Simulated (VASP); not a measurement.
# Sr9Ti7O24 (a cell with a defect) in VASP: single point with PBEsol

Aim: the single point of Sr9Ti7O24 (a cell with a defect) with PBEsol.

Program: VASP 6.6.1. These are calculated values, not measurements. Logs are shortened: lines on timing, memory, paths and dates and some standing lists are left out, and cuts for length are marked.

### 1 The cell of the first run

The cell holds a defect, 40 atoms: a = 7.783 Å, b = 7.783 Å, c = 7.783 Å, α = 90.00°, β = 90.00°, γ = 90.00°.

### 2 Single point, PBEsol, collinear spin

INCAR

```
  ALGO = Normal
  EDIFF = 1E-6
  ENCUT = 520
  GGA = PS
  ISIF = 2
  ISMEAR = -1
  ISPIN = 2
  ISYM = 0
  LASPH = True
  LCHARG = False
  LMAXMIX = 4
  LORBIT = 11
  LREAL = Auto
  LWAVE = False
  MAGMOM = 0 0 0 0 0 0 0 0 0.143 0 0 0 0 0 0 0 0.143 0.143 0 0 0 0 0 0 0.143 0 0 0 0.143 0 0 0 0.143 0 0.143 0 0 0 0 0
  NBANDS = 189
  NELECT = 317.0
  NELM = 150
  NUPDOWN = 1.0
  PREC = Accurate
  SIGMA = 0.05
```

KPOINTS

```
Automatic mesh
0
Gamma
  1 1 1
  0.25 0.25 0.25
```

POSCAR

```
Sr9Ti7O24
1.0
    7.7828210000      0.0000000000      0.0000000000
    0.0000000000      7.7828210000      0.0000000000
    0.0000000000      0.0000000000      7.7828210000
Sr Ti O
9 7 24
Direct
    0.9911760000      0.9988810000      0.9911150000
    0.9962180000      0.0008260000      0.5151960000
    0.9820330000      0.5178330000      0.9831050000
    0.9888760000      0.5132660000      0.5169680000
    0.5164890000      0.9913620000      0.0002910000
    0.4971550000      0.9952090000      0.5020770000
    0.5199880000      0.5136460000      0.9888680000
    0.5039720000      0.5120990000      0.5070270000
    0.2409700000      0.2677230000      0.2315860000
    0.2545450000      0.2643980000      0.7448190000
    0.2383800000      0.7608240000      0.2477440000
    0.2503430000      0.7498480000      0.7559570000
    0.7408370000      0.2559040000      0.2588120000
    0.7552760000      0.2544720000      0.7456290000
    0.7563770000      0.7502060000      0.2530480000
    0.7483870000      0.7573260000      0.7476340000
    0.2628430000      0.1561150000      0.9617840000
    0.2087050000      0.2866290000      0.5190120000
    0.2390360000      0.7815230000      0.0044390000
    0.2504470000      0.7232390000      0.5162310000
    0.7227880000      0.2559380000      0.9945850000
    0.7826950000      0.2480800000      0.4960840000
    0.7544820000      0.7446360000      0.0009410000
    0.7476690000      0.7534490000      0.5025880000
    0.9618900000      0.2641630000      0.1584860000
    0.9919160000      0.2510600000      0.7718810000
    0.0031250000      0.6998780000      0.2552330000
    0.9975490000      0.7539270000      0.7491530000
    0.5192710000      0.1939430000      0.2600850000
    0.5016910000      0.2619850000      0.7248450000
    0.5039600000      0.7780700000      0.2501370000
    0.4994840000      0.7454470000      0.7590470000
    0.2209460000      0.9824720000      0.3034200000
    0.2532860000      0.9984100000      0.7229740000
    0.3436000000      0.5389810000      0.2404120000
    0.2473770000      0.4986930000      0.8035050000
    0.7810150000      0.9875580000      0.2501580000
    0.7425910000      0.0016140000      0.7509920000
    0.7198580000      0.4990940000      0.2594790000
    0.7530010000      0.5034030000      0.7436810000
```

Potentials or basis: VASP PAW PBE potentials, release 64 (Sr_sv, Ti_sv, O).

The run is started by

```
$ cat potpaw_PBE.64/Sr_sv/POTCAR potpaw_PBE.64/Ti_sv/POTCAR potpaw_PBE.64/O/POTCAR > POTCAR
$ mpirun -np 1 vasp_std > vasp.out
```

OUTCAR:

```text
EDIFF = 1E-6
   ENCUT = 520
   GGA = PS
   ISIF = 2
   ISMEAR = -1
   ISPIN = 2
   ISYM = 0
   LASPH = True
   LORBIT = 11
   LREAL = Auto
   NELECT = 317.0
   NELM = 150
   NUPDOWN = 1.0
   PREC = Accurate

 ion  position               nearest neighbor table
   1  0.991  0.999  0.991-  25 2.45  17 2.45  19 2.57  37 2.60  26 2.60  28 2.68  38 2.69  23 2.70
                            21 2.89  34 2.92  33 3.02  27 3.11  16 3.27  14 3.31  11 3.34  12 3.34
   2  0.996  0.001  0.515-  33 2.41  22 2.55  34 2.57  28 2.65  37 2.66  38 2.70  24 2.73  18 2.77
                            26 2.79  20 2.93  27 3.10  16 3.25  14 3.26  12 3.35  11 3.37  10 3.38
   3  0.982  0.518  0.983-  25 2.41  36 2.50  23 2.50  27 2.55  40 2.58  28 2.59  26 2.65  21 2.87
                            19 2.87  39 2.97  16 3.18  14 3.28  12 3.28  15 3.28   9 3.40  11 3.43
   4  0.989  0.513  0.517-  18 2.46  27 2.50  40 2.55  28 2.60  20 2.61  22 2.62  24 2.65  26 2.85
                            39 2.90  36 3.01  16 3.21  14 3.24  15 3.30  12 3.32  10 3.34  25 3.40
   5  0.516  0.991  0.000-  17 2.37  31 2.56  29 2.56  21 2.61  38 2.62  23 2.67  32 2.68  19 2.71
                            37 2.83  34 2.98  30 3.01  16 3.23  33 3.30  15 3.30  13 3.37  12 3.38
   6  0.497  0.995  0.502-  29 2.44  34 2.56  31 2.59  33 2.65  30 2.71  24 2.71  38 2.72  32 2.79
                            20 2.86  37 2.95  22 2.97  18 3.19  16 3.30  12 3.35  13 3.36  11 3.36
   7  0.520  0.514  0.989-  35 2.40  32 2.55  21 2.55  23 2.56  36 2.57  39 2.62  40 2.63  30 2.84
                            31 2.90  19 3.02  16 3.21  29 3.26  15 3.32  14 3.32  12 3.33  13 3.38
   8  0.504  0.512  0.507-  35 2.43  39 2.56  20 2.57  30 2.58  24 2.67  32 2.67  40 2.67  31 2.88
                            18 2.89  22 2.99  36 3.05  29 3.14  16 3.28  10 3.30  12 3.33  13 3.33
   9  0.241  0.268  0.232-  25 2.25  29 2.25  18 2.26  35 2.26  17 2.28  33 2.29   3 3.40   1 3.41
                             7 3.46   8 3.52   4 3.53   5 3.53   2 3.58   6 3.59  10 3.79  11 3.84
  10  0.255  0.264  0.745-  18 1.80  36 1.88  17 1.89  30 1.93  26 2.06  34 2.08   8 3.30   4 3.34
                             2 3.38   6 3.39   7 3.41   3 3.44   1 3.49   5 3.55   9 3.79   9 4.00
  11  0.238  0.761  0.248-  33 1.78  27 1.89  19 1.90  35 1.91  31 2.07  20 2.11   1 3.34   6 3.36
                             2 3.37   5 3.41   3 3.43   4 3.45   8 3.48   7 3.54   9 3.84   9 3.95
  12  0.250  0.750  0.756-  20 1.88  32 1.94  19 1.95  34 1.95  28 1.97  36 1.99   3 3.28   4 3.32
                             7 3.33   8 3.33   1 3.34   2 3.35   6 3.35   5 3.38
  13  0.741  0.256  0.259-  29 1.79  22 1.88  25 1.89  39 1.90  21 2.06  37 2.11   8 3.33   6 3.36
                             5 3.37   7 3.38   4 3.43   2 3.45   1 3.48   3 3.50   9 3.90   9 3.90
  14  0.755  0.254  0.746-  26 1.85  40 1.94  21 1.95  22 1.95  38 1.97  30 1.98   4 3.24   2 3.26
                             3 3.28   1 3.31   7 3.32   8 3.36   5 3.40   6 3.42
  15  0.756  0.750  0.253-  37 1.86  24 1.94  27 1.96  23 1.96  39 1.98  31 1.98   3 3.28   5 3.30
                             4 3.30   7 3.32   8 3.35   1 3.35   2 3.38   6 3.39
  16  0.748  0.757  0.748-  38 1.90  24 1.91  28 1.94  32 1.94  23 1.97  40 1.98   3 3.18   7 3.21
                             4 3.21   5 3.23   2 3.25   1 3.27   8 3.28   6 3.30
  17  0.263  0.156  0.962-  10 1.89   9 2.28   5 2.37   1 2.45   7 3.43
  18  0.209  0.287  0.519-  10 1.80   9 2.26   4 2.46   2 2.77   8 2.89   6 3.19
  19  0.239  0.782  0.004-  11 1.90  12 1.95   1 2.57   5 2.71   3 2.87   7 3.02
  20  0.250  0.723  0.516-  12 1.88  11 2.11   8 2.57   4 2.61   6 2.86   2 2.93
  21  0.723  0.256  0.995-  14 1.95  13 2.06   7 2.55   5 2.61   3 2.87   1 2.89
  22  0.783  0.248  0.496-  13 1.88  14 1.95   2 2.55   4 2.62   6 2.97   8 2.99
  23  0.754  0.745  0.001-  15 1.96  16 1.97   3 2.50   7 2.56   5 2.67   1 2.70
[... 15 lines left out ...]
  39  0.720  0.499  0.259-  13 1.90  15 1.98   8 2.56   7 2.62   4 2.90   3 2.97
  40  0.753  0.503  0.744-  14 1.94  16 1.98   4 2.55   3 2.58   7 2.63   8 2.67

IMPORTANT INFORMATION: All symmetrisations will be switched off!
NOSYMM: (Re-)initialisation of all symmetry stuff for point group C_1.

----------------------------------------------------------------------------------------

                                     Primitive cell

  volume of cell :     471.4234

  direct lattice vectors                    reciprocal lattice vectors
     7.782821000  0.000000000  0.000000000     0.128488115  0.000000000  0.000000000
     0.000000000  7.782821000  0.000000000     0.000000000  0.128488115  0.000000000
     0.000000000  0.000000000  7.782821000     0.000000000  0.000000000  0.128488115

  length of vectors
     7.782821000  7.782821000  7.782821000     0.128488115  0.128488115  0.128488115

  position of ions in fractional coordinates (direct lattice)
     0.991176000  0.998881000  0.991115000
     0.996218000  0.000826000  0.515196000
     0.982033000  0.517833000  0.983105000
     0.988876000  0.513266000  0.516968000
     0.516489000  0.991362000  0.000291000
     0.497155000  0.995209000  0.502077000
[... 127 lines left out ...]
   NELM   =    150;   NELMIN=  2; NELMDL= -5     # of ELM steps
   EDIFF  = 0.1E-05   stopping-criterion for ELM
   LREAL  =      T    real-space projection
   EDIFFG = 0.1E-04   stopping-criterion for IOM
   NSW    =      0    number of steps for IOM
   IBRION =     -1    ionic relax: 0-MD 1-quasi-New 2-CG
   NFREE  =      0    steps in history (QN), initial steepest desc. (CG)
   ISIF   =      2    stress and relaxation
   ISYM   =      0    0-nonsym 1-usesym 2-fastsym
   POTIM  = 0.5000    time-step for ionic-motion
   TEBEG  =    0.0;   TEEND  =   0.0 temperature during run
   PSTRESS=    0.0 pullay stress
   NELECT =     317.0000    total number of electrons
   NUPDOWN=       1.0000    fix difference up-down
   EMIN   =  10.00;   EMAX   =-10.00  energy-range for DOS
   EFERMI =   0.00;   METHOD = LEGACY
   ISMEAR =    -1;   SIGMA  =   0.05  broadening in eV -4-tet -1-fermi 0-gaus
   EFERMI_NEDOS =   21; number of points for ismear=-14 and -15
   IALGO  =     38    algorithm
   IMIX   =      4    mixing-type and parameters
     AMIX     =   0.40;   BMIX     =  1.00
     AMIX_MAG =   1.60;   BMIX_MAG =  1.00
  volume/ion in A,a.u.               =      11.79        79.53
  Fermi-wavevector in a.u.,A,eV,Ry     =   1.434248  2.710335 27.988095  2.057067
  Thomas-Fermi vector in A             =   2.553677
   LORBIT       =     11    0 simple, 1 ext, 2 COOP (PROOUT), +10 PAW based schemes
   GGA     = PS    functional components
   LHFCALC =     F    Hartree Fock is set to
   AEXX    =    0.0000 exact exchange contribution
   IVDW    =     0    specifies the selected vdW correction
   LEPSILON=     F    determine dielectric tensor
   LRPA    =     F    only Hartree local field effects (RPA)
 spin polarized calculation
  energy-cutoff  :      520.00
  volume of cell :      471.42
 maximum number of plane-waves:     12704
 NGX is ok and might be reduce to    60
   NGX = 29   NGY = 29   NGZ = 29

 number of electron     316.9999998 magnetization       0.9999998

 Free energy of the ion-electron system (eV)
  ---------------------------------------------------
  ext. energy  EPLUGINS =         0.00000000
  ---------------------------------------------------
  free energy    TOTEN  =      -324.48064137 eV

  energy without entropy =     -324.47790984  energy(sigma->0) =     -324.47927560

 E-fermi :   3.8393     XC(G=0): -11.5598

 val. band max:        3.4766752574   @ k =  -0.2500   0.2500   0.2500
 cond. band min:       4.0919846141   @ k =   0.2500   0.2500   0.2500
 fundamental gap:      0.6153093567
 Fermi energy:         3.7963054552

 spin component 1

 k-point     1 :       0.2500    0.2500    0.2500
  band No.  band energies     occupation
      1     -52.2738      1.00000
      2     -52.2217      1.00000
      3     -52.2029      1.00000
      4     -52.1946      1.00000
      5     -51.8432      1.00000
      6     -51.7718      1.00000
[... 681 lines left out ...]
    169       7.5058      0.00000
    170       7.5943      0.00000
 Fermi energy:         3.8393273587

 spin component 2

 k-point     1 :       0.2500    0.2500    0.2500
  band No.  band energies     occupation
      1     -52.2745      1.00000
      2     -52.2403      1.00000
      3     -52.2117      1.00000
      4     -52.1883      1.00000
      5     -51.8493      1.00000
      6     -51.7846      1.00000
[... 681 lines left out ...]
    169       7.5010      0.00000
    170       7.5889      0.00000
 [bands above 170 left out]

------------------------ aborting loop because EDIFF is reached ----------------------------------------

  FORCE on cell =-STRESS in cart. coord.  units (eV):
  Direction    XX          YY          ZZ          XY          YZ          ZX
  --------------------------------------------------------------------------------------
  -------------------------------------------------------------------------------------
  Total       20.6791473     18.8191499     20.7373291     -2.0920535     -0.9791762     -2.3068818
  in kB       70.2800536     63.9586748     70.4777898     -7.1100432     -3.3278238     -7.8401578
  external PRESSURE =      68.2388394 kB  Pullay stress =       0.0000000 kB

 VOLUME and BASIS-vectors are now :
 -----------------------------------------------------------------------------
  energy-cutoff  :      520.00
  volume of cell :      471.42
      direct lattice vectors                 reciprocal lattice vectors
     7.782821000  0.000000000  0.000000000     0.128488115  0.000000000  0.000000000
     0.000000000  7.782821000  0.000000000     0.000000000  0.128488115  0.000000000
     0.000000000  0.000000000  7.782821000     0.000000000  0.000000000  0.128488115

 POSITION                                       TOTAL-FORCE (eV/Angst)
 -----------------------------------------------------------------------------------
      7.71415      7.77411      7.71367        -0.017518     -0.040424      0.010665
      7.75339      0.00643      4.00968        -0.000053      0.016185     -0.013512
      7.64299      4.03020      7.65133        -0.014862      0.018370      0.028092
      7.69624      3.99466      4.02347        -0.002324     -0.010157     -0.027920
      4.01974      7.71559      0.00226         0.015696      0.000370      0.014359
      3.86927      7.74553      3.90758        -0.009111      0.009804      0.008222
[... 32 lines left out ...]
      5.60253      3.88436      2.01948         0.017514      0.015877      0.036367
      5.86047      3.91790      5.78794        -0.000087     -0.007121      0.019353
 -----------------------------------------------------------------------------------
    total drift:                                0.007921      0.026258     -0.023236

  FREE ENERGIE OF THE ION-ELECTRON SYSTEM (eV)
  ---------------------------------------------------
  free  energy   TOTEN  =      -324.4806413677 eV

  energy  without entropy=     -324.4779098412  energy(sigma->0) =     -324.47927560

 total charge

# of ion       s       p       d       tot
------------------------------------------
    1        2.004   5.780   0.252   8.036
    2        2.003   5.775   0.240   8.018
    3        2.007   5.786   0.271   8.064
    4        2.005   5.779   0.253   8.036
    5        2.004   5.780   0.249   8.033
    6        2.001   5.770   0.227   7.998
[... 32 lines left out ...]
   39        1.561   3.477   0.000   5.038
   40        1.559   3.496   0.000   5.055
--------------------------------------------------
tot         71.379 179.374  15.333 266.086

 magnetization (x)

# of ion       s       p       d       tot
------------------------------------------
    1        0.000   0.000  -0.000   0.000
    2        0.000   0.001   0.001   0.002
    3        0.000   0.000   0.001   0.002
    4        0.000   0.000  -0.000   0.000
    5       -0.000  -0.001  -0.001  -0.002
    6        0.000   0.001   0.001   0.003
[... 32 lines left out ...]
   39        0.000   0.006   0.000   0.006
   40        0.000   0.001   0.000   0.001
--------------------------------------------------
tot          0.018   0.870  -0.033   0.854
```

It took 25 min on 1 thread of Oxide Virtual Turin-like, shared host; peak memory 0.91 GiB.

Results:

* Free energy: -324.4806 eV
* Largest force: 0.091 eV/Å
* Net moment: 1.00 μB per cell
* Site moments: Sr +0.00, -0.00, +0.02 (each value once); Ti -0.01, -0.02, +0.01, +0.02, -0.00 (each value once); O +0.35, +0.01, +0.10, -0.34, -0.02, +0.00, -0.00, -0.31, -0.03, -0.07, +0.03, +0.34, +0.36, +0.02, +0.09 (each value once) μB
* Valence electrons inside the program's atomic spheres: Sr 8.04, 8.02, 8.06, 8.03, 8.00, 8.05, 8.30 (each value once); Ti 10.47, 10.37, 10.50, 10.39, 10.38, 10.40 (each value once); O 4.99, 5.04, 5.01, 4.96, 5.05, 5.00, 5.03, 5.02 (each value once)

Forces in eV/Å, atoms in the order of the input:
```
Sr  -0.018 -0.040  0.011
Sr   0.000  0.016 -0.014
Sr  -0.015  0.018  0.028
Sr  -0.002 -0.010 -0.028
Sr   0.016  0.000  0.014
Sr  -0.009  0.010  0.008
Sr   0.014 -0.002 -0.018
Sr  -0.017 -0.045 -0.004
Sr   0.040  0.001 -0.027
Ti  -0.040 -0.030  0.024
Ti   0.014  0.031 -0.003
Ti   0.016  0.015  0.010
Ti  -0.037  0.027 -0.011
Ti  -0.010 -0.030 -0.076
Ti   0.020 -0.017 -0.067
Ti  -0.017 -0.028  0.018
O    0.043 -0.017 -0.054
O    0.004 -0.016  0.006
O    0.000 -0.029 -0.007
O   -0.015  0.007 -0.033
O    0.032 -0.023  0.013
O   -0.030  0.012  0.061
O   -0.028  0.009 -0.003
O   -0.008 -0.003  0.014
O   -0.084  0.031  0.015
O    0.034  0.016 -0.002
O    0.001 -0.006 -0.011
O    0.009  0.008 -0.001
O    0.008 -0.035 -0.012
O    0.023  0.020  0.020
O   -0.040 -0.054  0.009
O    0.015  0.026 -0.004
O    0.013 -0.015  0.028
O   -0.001  0.002  0.025
O    0.006  0.062 -0.019
O    0.025  0.023  0.003
O    0.009  0.032  0.020
O    0.012  0.025  0.010
O    0.018  0.016  0.036
O    0.000 -0.007  0.019
```

Caveat: the k points lie up to 0.40 Å⁻¹ apart; the cell carries a net charge on a neutralising background, which shifts energy and pressure; the cell is charged against a uniform background, so pressure and absolute levels hang on convention; the PAW data sets were made with another functional, which shifts forces and pressure a little; the total moment is fixed, so each spin has its own Fermi level and the state may be an excited one.
